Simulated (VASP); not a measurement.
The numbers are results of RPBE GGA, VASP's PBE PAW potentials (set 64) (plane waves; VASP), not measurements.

VASP ran on this input.

File POSCAR:
```
CdI2
1
    2.2196697681    -3.8445811410     0.0000000000
    2.2196697681     3.8445811410     0.0000000000
    0.0000000000     0.0000000000     8.5014532589
Cd I
1 2
Direct
  0.0000000000   0.0000000000   0.0000000000
  0.3333330000   0.6666670000   0.2024856049
  0.6666670000   0.3333330000   0.7975143951
```

**KPOINTS**
```
Automatic
0
G
6 6 3
```

### INCAR
```
! general
SYSTEM  = CdI2
PREC    = Accurate
ENCUT   = 520
LREAL   = .False.
LASPH   = .True.

! electronic loop
EDIFF   = 1E-7
NELM    = 100
ALGO    = Normal
LMAXMIX = 4

! smearing
ISMEAR  = 0
SIGMA   = 0.05

! functional
GGA     = RP

! ions
IBRION  = 2
NSW     = 30
ISIF    = 4
EDIFFG  = -0.01

! output
LWAVE   = .False.
LCHARG  = .False.
```

POTCAR, in this order: Cd I (PBE.64 set). Program: vasp_std.

Problem. What will the output report for the number of irreducible k-points (NKPTS), largest plane-wave count, number of space-group operations, FFT grid (NGX, NGY, NGZ)?

Solution. 
```json
{
 "number of irreducible k-points (NKPTS)": "17",
 "largest_plane_wave_count": "3932",
 "number_of_space_group_operations": "12",
 "FFT grid (NGX, NGY, NGZ)": "36 × 36 × 64"
}
```

The compound is CdI2 in the 1T layered structure. This run relaxes it. Symmetry was kept, so distortions that lower it aren't found.
